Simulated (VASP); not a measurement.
# NbSiIr in VASP: further runs

The runs below take NbSiIr through single point, with PBE.

Everything below comes from runs of VASP 6.6.1. Logs are shortened: lines on timing, memory, paths and dates and some standing lists are left out, and cuts for length are marked.

## 1. The slab as given

The cell holds a slab with vacuum, 12 atoms: a = 3.839 Å, b = 7.508 Å, c = 16.974 Å, α = 90.00°, β = 90.00°, γ = 92.49°.

The cell was built by a generator and needn't be a form met in nature.

## 2. Single point, PBE

Contents of INCAR:

```
SYSTEM = NbSiIr
PREC = Accurate
ENCUT = 520
EDIFF = 1E-6
ISMEAR = -1
SIGMA = 0.1
LREAL = .FALSE.
LASPH = .TRUE.
NELM = 100
ALGO = Fast
ISIF = 2
LWAVE = .FALSE.
LCHARG = .FALSE.
GGA = PE
NBANDS = 64
```

Contents of KPOINTS:

```
regular mesh
0
G
  4 2 1
  0 0 0
```

Contents of POSCAR:

```
NbSiIr
1.0
    3.8391900000      0.0000000000      0.0000000000
   -0.3265100000      7.5004020000      0.0000000000
    0.0000000000      0.0000000000     16.9736970000
Si Nb Ir
4 4 4
Direct
    0.2389780686      0.3739126249      0.2549772745
    0.6741388116      0.8630608066      0.2658839144
    0.2075253423      0.1301498240      0.0531464654
    0.7125082804      0.6444355916      0.0810031545
    0.2443020241      0.6691062692      0.3474198343
    0.7161636069      0.1664486784      0.1772039409
    0.2162813990      0.8356386764      0.1530869203
    0.6604405598      0.3503684203      0.3541455347
    0.2467784213      0.4419688438      0.1052351765
    0.7408605689      0.9394520454      0.0246570326
    0.1571928823      0.0400794517      0.3047301952
    0.7948899883      0.5596021387      0.2194632083
```

Potentials or basis: VASP PAW PBE potentials, release 64 (Si, Nb_sv, Ir).

The run is started by

```bash
$ cat potpaw_PBE.64/Si/POTCAR potpaw_PBE.64/Nb_sv/POTCAR potpaw_PBE.64/Ir/POTCAR > POTCAR
$ mpirun -np 1 vasp_std > vasp.out
```

OUTCAR:

```text
SYSTEM = NbSiIr
   PREC = Accurate
   ENCUT = 520
   EDIFF = 1E-6
   ISMEAR = -1
   LREAL = .FALSE.
   LASPH = .TRUE.
   NELM = 100
   ISIF = 2
   GGA = PE

 ion  position               nearest neighbor table
   1  0.239  0.374  0.255-  12 2.33   8 2.35  12 2.57   9 2.59  11 2.65   5 2.71   8 2.79   6 2.79
                             6 2.82
   2  0.674  0.863  0.266-  11 2.33  12 2.47  11 2.52   5 2.56   7 2.60   6 2.73   7 2.84   5 3.02

   3  0.208  0.130  0.053-  10 2.30   9 2.50  10 2.59   7 2.79   6 2.85   6 2.88
   4  0.713  0.644  0.081-   9 2.33  10 2.41  12 2.46   9 2.64   7 2.66   7 2.72
   5  0.244  0.669  0.347-   2 2.56   1 2.71  12 2.87  11 2.91   8 2.94   2 3.02  12 3.16
   6  0.716  0.166  0.177-   2 2.73   1 2.79   1 2.82   3 2.85   3 2.88  11 2.93  12 3.04   9 3.06
                             9 3.09  10 3.10  11 3.16
   7  0.216  0.836  0.153-   2 2.60   4 2.66   4 2.72   3 2.79  12 2.81   2 2.84  10 2.97  11 3.01
                            10 3.05   9 3.07
   8  0.660  0.350  0.354-   1 2.35   1 2.79  12 2.81   5 2.94  11 3.08  11 3.19
   9  0.247  0.442  0.105-   4 2.33   3 2.50   1 2.59   4 2.64  12 2.77  12 2.97   6 3.06   7 3.07
                             6 3.09
  10  0.741  0.939  0.025-   3 2.30   4 2.41   3 2.59   7 2.97   7 3.05   6 3.10
  11  0.157  0.040  0.305-   2 2.33   2 2.52   1 2.65   5 2.91   6 2.93   7 3.01   8 3.08   6 3.16
                             8 3.19
  12  0.795  0.560  0.219-   1 2.33   4 2.46   2 2.47   1 2.57   9 2.77   8 2.81   7 2.81   5 2.87
                             9 2.97   6 3.04   5 3.16

  LATTYP: Found a simple monoclinic cell.
 ALAT       =     3.8391900000
 B/A-ratio  =     4.4211661835
 C/A-ratio  =     1.9554920458
 COS(beta)  =    -0.0434911436

  Lattice vectors:

 A1 = (   3.8391900000,   0.0000000000,   0.0000000000)
 A2 = (   0.0000000000,   0.0000000000, -16.9736970000)
 A3 = (  -0.3265100000,   7.5004020000,   0.0000000000)

Analysis of symmetry for initial positions (statically):
=====================================================================
 Subroutine PRICEL returns:
 Original cell was already a primitive cell.

 Routine SETGRP: Setting up the symmetry group for a
 simple monoclinic supercell.

 Subroutine GETGRP returns: Found  1 space group operations
 (whereof  1 operations were pure point group operations)
 out of a pool of  4 trial point group operations.

The static configuration has the point symmetry C_1 .

Analysis of symmetry for dynamics (positions and initial velocities):
=====================================================================
 Subroutine PRICEL returns:
 Original cell was already a primitive cell.

 Routine SETGRP: Setting up the symmetry group for a
 simple monoclinic supercell.

 Subroutine GETGRP returns: Found  1 space group operations
 (whereof  1 operations were pure point group operations)
 out of a pool of  4 trial point group operations.

The dynamic configuration has the point symmetry C_1 .

 Subroutine INISYM returns: Found  1 space group operations
 (whereof  1 operations are pure point group operations),
 and found     1 'primitive' translations

----------------------------------------------------------------------------------------

                                     Primitive cell

  volume of cell :     488.7656

  direct lattice vectors                    reciprocal lattice vectors
     3.839190000  0.000000000  0.000000000     0.260471610  0.011338937  0.000000000
    -0.326510000  7.500402000  0.000000000     0.000000000  0.133326187  0.000000000
     0.000000000  0.000000000 16.973697000     0.000000000  0.000000000  0.058914684

  length of vectors
     3.839190000  7.507505507 16.973697000     0.260718298  0.133326187  0.058914684

  position of ions in fractional coordinates (direct lattice)
     0.238978069  0.373912625  0.254977274
     0.674138812  0.863060807  0.265883914
     0.207525342  0.130149824  0.053146465
     0.712508280  0.644435592  0.081003155
     0.244302024  0.669106269  0.347419834
     0.716163607  0.166448678  0.177203941
     0.216281399  0.835638676  0.153086920
     0.660440560  0.350368420  0.354145535
     0.246778421  0.441968844  0.105235177
     0.740860569  0.939452045  0.024657033
     0.157192882  0.040079452  0.304730195
     0.794889988  0.559602139  0.219463208

  ion indices of the primitive-cell ions
   primitive index   ion index
                 1           1
                 2           2
                 3           3
                 4           4
                 5           5
                 6           6
                 7           7
                 8           8
                 9           9
                10          10
                11          11
                12          12

----------------------------------------------------------------------------------------

 KPOINTS: regular mesh

Automatic generation of k-mesh.
 Grid dimensions read from file:
 generate k-points for:    4    2    1

 Generating k-lattice:

  Cartesian coordinates                     Fractional coordinates (reciprocal lattice)
     0.065117902  0.002834734  0.000000000     0.250000000  0.000000000  0.000000000
     0.000000000  0.066663094  0.000000000     0.000000000  0.500000000  0.000000000
     0.000000000  0.000000000  0.058914684     0.000000000  0.000000000  1.000000000

  Length of vectors
     0.065179575  0.066663094  0.058914684

  Shift w.r.t. Gamma in fractional coordinates (k-lattice)
     0.000000000  0.000000000  0.000000000

 Subroutine IBZKPT returns following result:
 ===========================================

 Found      6 irreducible k-points:

 Following reciprocal coordinates:
            Coordinates               Weight
  0.000000  0.000000  0.000000      1.000000
  0.250000  0.000000  0.000000      2.000000
  0.500000  0.000000  0.000000      1.000000
  0.000000  0.500000  0.000000      1.000000
  0.250000  0.500000  0.000000      2.000000
  0.500000  0.500000  0.000000      1.000000
   k-points           NKPTS =      6   k-points in BZ     NKDIM =      6   number of bands    NBANDS=     64
   number of dos      NEDOS =    301   number of ions     NIONS =     12
   total plane-waves  NPLWV = 211680
   dimension x,y,z NGX =    30 NGY =   56 NGZ =  126
   dimension x,y,z NGXF=    60 NGYF=  112 NGZF=  252
   ions per type =               4   4   4
   NGX,Y,Z   is equivalent  to a cutoff of  12.99, 12.40, 12.34 a.u.
   NGXF,Y,Z  is equivalent  to a cutoff of  25.98, 24.80, 24.68 a.u.
 SYSTEM =  NbSiIr
   PREC   = accura    normal or accurate (medium, high low for compatibility)
   ISTART =      0    job   : 0-new  1-cont  2-samecut
   ICHARG =      2    charge: 1-file 2-atom 10-const
   ISPIN  =      1    spin polarized calculation?
   LNONCOLLINEAR =      F non collinear calculations
   LSORBIT =      F    spin-orbit coupling
   LASPH  =      T    aspherical Exc in radial PAW
   ENCUT  =  520.0 eV  38.22 Ry    6.18 a.u.   7.14 13.96 31.56*2*pi/ulx,y,z
   NELM   =    100;   NELMIN=  2; NELMDL= -5     # of ELM steps
   EDIFF  = 0.1E-05   stopping-criterion for ELM
   LREAL  =      F    real-space projection
   EDIFFG = 0.1E-04   stopping-criterion for IOM
   NSW    =      0    number of steps for IOM
   IBRION =     -1    ionic relax: 0-MD 1-quasi-New 2-CG
   NFREE  =      0    steps in history (QN), initial steepest desc. (CG)
   ISIF   =      2    stress and relaxation
   ISYM   =      2    0-nonsym 1-usesym 2-fastsym
   POTIM  = 0.5000    time-step for ionic-motion
   TEBEG  =    0.0;   TEEND  =   0.0 temperature during run
   PSTRESS=    0.0 pullay stress
   NELECT =     104.0000    total number of electrons
   NUPDOWN=      -1.0000    fix difference up-down
   EMIN   =  10.00;   EMAX   =-10.00  energy-range for DOS
   EFERMI =   0.00;   METHOD = LEGACY
   ISMEAR =    -1;   SIGMA  =   0.10  broadening in eV -4-tet -1-fermi 0-gaus
   EFERMI_NEDOS =   21; number of points for ismear=-14 and -15
   IALGO  =     68    algorithm
   IMIX   =      4    mixing-type and parameters
     AMIX     =   0.40;   BMIX     =  1.00
     AMIX_MAG =   1.60;   BMIX_MAG =  1.00
  volume/ion in A,a.u.               =      40.73       274.86
  Fermi-wavevector in a.u.,A,eV,Ry     =   0.977355  1.846933 12.996600  0.955223
  Thomas-Fermi vector in A             =   2.108046
   LORBIT       =      0    0 simple, 1 ext, 2 COOP (PROOUT), +10 PAW based schemes
   GGA     = PE    functional components
   LHFCALC =     F    Hartree Fock is set to
   AEXX    =    0.0000 exact exchange contribution
   IVDW    =     0    specifies the selected vdW correction
   LEPSILON=     F    determine dielectric tensor
   LRPA    =     F    only Hartree local field effects (RPA)
 non-spin polarized calculation
 RMM-DIIS sequential band-by-band and
  energy-cutoff  :      520.00
  volume of cell :      488.77
 maximum number of plane-waves:     13192
 NGX is ok and might be reduce to    30
   NGX = 15   NGY = 27   NGZ = 63

 number of electron     104.0000001 magnetization

 Free energy of the ion-electron system (eV)
  ---------------------------------------------------
  ext. energy  EPLUGINS =         0.00000000
  ---------------------------------------------------
  free energy    TOTEN  =       -96.29408694 eV

  energy without entropy =      -95.85991264  energy(sigma->0) =      -96.07699979

 E-fermi :   1.3544     XC(G=0):  -6.0632

 val. band max:        1.3468399601   @ k =   0.0000   0.0000   0.0000
 cond. band min:       1.3672183185   @ k =   0.5000   0.5000   0.0000
 fundamental gap:      0.0203783584
 Fermi energy:         1.3543659406

 k-point     1 :       0.0000    0.0000    0.0000
  band No.  band energies     occupation
      1     -54.1654      2.00000
      2     -54.0012      2.00000
      3     -53.9704      2.00000
      4     -53.8212      2.00000
      5     -30.2599      2.00000
      6     -30.2407      2.00000
[... 391 lines left out ...]
     63       3.1207      0.00000
     64       3.5277      0.00000

------------------------ aborting loop because EDIFF is reached ----------------------------------------

  FORCE on cell =-STRESS in cart. coord.  units (eV):
  Direction    XX          YY          ZZ          XY          YZ          ZX
  --------------------------------------------------------------------------------------
  -------------------------------------------------------------------------------------
  Total      -17.4284174    -20.1806686     -8.9233624      5.0057478      0.5354081      3.6327151
  in kB      -57.1304894    -66.1523904    -29.2508521     16.4088807      1.7550720     11.9080687
  external PRESSURE =     -50.8445773 kB  Pullay stress =       0.0000000 kB

 VOLUME and BASIS-vectors are now :
 -----------------------------------------------------------------------------
  energy-cutoff  :      520.00
  volume of cell :      488.77
      direct lattice vectors                 reciprocal lattice vectors
     3.839190000  0.000000000  0.000000000     0.260471610  0.011338937  0.000000000
    -0.326510000  7.500402000  0.000000000     0.000000000  0.133326187  0.000000000
     0.000000000  0.000000000 16.973697000     0.000000000  0.000000000  0.058914684

 POSITION                                       TOTAL-FORCE (eV/Angst)
 -----------------------------------------------------------------------------------
      0.79540      2.80449      4.32791        -0.828808     -0.364147     -1.279519
      2.30635      6.47330      4.51303         0.329169      0.370946      0.700965
      0.75423      0.97618      0.90209         1.235540      0.463981      0.327887
      2.52504      4.83353      1.37492         0.736462     -0.508446     -0.977060
      0.71945      5.01857      5.89700        -0.481851     -0.784788     -1.317473
      2.69514      1.24843      3.00781        -0.179197     -0.212625     -0.363791
      0.55750      6.26763      2.59845         0.083620      0.086244     -0.221685
      2.42116      2.62790      6.01116         1.533162     -0.200607      0.839068
      0.80312      3.31494      1.78623        -0.700256     -0.851211      0.978131
      2.53756      7.04627      0.41852        -1.206838      0.184068      1.914085
      0.59041      0.30061      5.17240         0.862741      1.140431     -0.926180
      2.86902      4.19724      3.72510        -1.383743      0.676152      0.325574
 -----------------------------------------------------------------------------------
    total drift:                               -0.000905      0.000313     -0.010387

  FREE ENERGIE OF THE ION-ELECTRON SYSTEM (eV)
  ---------------------------------------------------
  free  energy   TOTEN  =       -96.2940869369 eV

  energy  without entropy=      -95.8599126379  energy(sigma->0) =      -96.07699979
```

Run time: 12 min. Hardware: 1 thread of Intel Xeon Platinum 8559C (Emerald Rapids), shared host; peak memory 0.57 GiB.

Results:

| Property | Result |
| --- | --- |
| Free energy | -96.2941 eV |
| Largest force | 2.270 eV/Å |
| Band gap on the k mesh | none (metal or under the smearing width) |

Forces on the atoms (eV/Å):
```
Si  -0.829 -0.364 -1.280
Si   0.329  0.371  0.701
Si   1.236  0.464  0.328
Si   0.736 -0.508 -0.977
Nb  -0.482 -0.785 -1.317
Nb  -0.179 -0.213 -0.364
Nb   0.084  0.086 -0.222
Nb   1.533 -0.201  0.839
Ir  -0.700 -0.851  0.978
Ir  -1.207  0.184  1.914
Ir   0.863  1.140 -0.926
Ir  -1.384  0.676  0.326
```

Levels at points of the mesh, in eV from the Fermi level:
```
           k point  band 50  band 51  band 52  band 53  band 54  band 55
(0.00, 0.00, 0.00)    -0.22    -0.09    -0.01     0.05     0.21     0.45
(0.50, 0.00, 0.00)    -0.56    -0.40    -0.27    -0.10     0.16     0.45
(0.00, 0.50, 0.00)    -0.28    -0.14    -0.11     0.08     0.17     0.21
(0.50, 0.50, 0.00)    -0.43    -0.30    -0.15     0.01     0.20     0.50
```

Caveat: the k mesh is coarse (spacing up to 0.42 Å⁻¹), so the values aren't converged.

(Part 1 of 2 ends here.)
